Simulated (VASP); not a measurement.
Here is the system:

```xyz
2
Lattice="0.0000 2.8671 2.7525 2.8671 0.0000 2.7525 2.8671 2.8671 0.0000" Properties=species:S:1:pos:R:3 pbc="T T T"
Zn     0.0000     0.0000     0.0000
Se     1.4336     1.4336     1.3762
```

These are PBE GGA, VASP's PBE PAW potentials (set 64) (plane waves; VASP) values and carry that method's errors. Settings: 480 eV cut-off, 8×8×8 Γ-centred mesh, Gaussian smearing of 0.050 eV, potentials Zn Se.

### Question
Give the stress tensor in GPa (positive for a compressed cell).

### Answer

```
2.26  0.00  0.00
0.00  2.26  0.00
0.00  0.00  3.52
```
The pressure is its mean diagonal, 2.68 GPa.

The compound is ZnSe in the zinc blende structure. This cell was strained or had an atom moved on purpose.
